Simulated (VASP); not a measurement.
Given:

```
TlBr
1.0
    3.92018     0.00000     0.00000
    0.00000     3.92018     0.00000
    0.00000     0.00000     3.92018
Tl Br
1 1
Cartesian
  0.00000   0.00000   0.00000
  1.96009   1.96009   1.96009
```

Level of theory: PBE GGA with D4 dispersion, VASP's PBE PAW potentials (set 64) (plane waves; VASP 6.6.1). Run with 520 eV cut-off, 7×7×7 Γ-centred mesh, Gaussian smearing of 0.050 eV, potentials Tl_d Br.

Problem. Give the stress tensor in GPa (positive for a compressed cell).

Solution. 
```
1.62  0.00  0.00
0.00  1.62  0.00
0.00  0.00  1.62
```
The pressure is its mean diagonal, 1.62 GPa.

The compound is TlBr in the CsCl type structure. This cell is one point of a volume scan, at 0.94 of the reference volume.
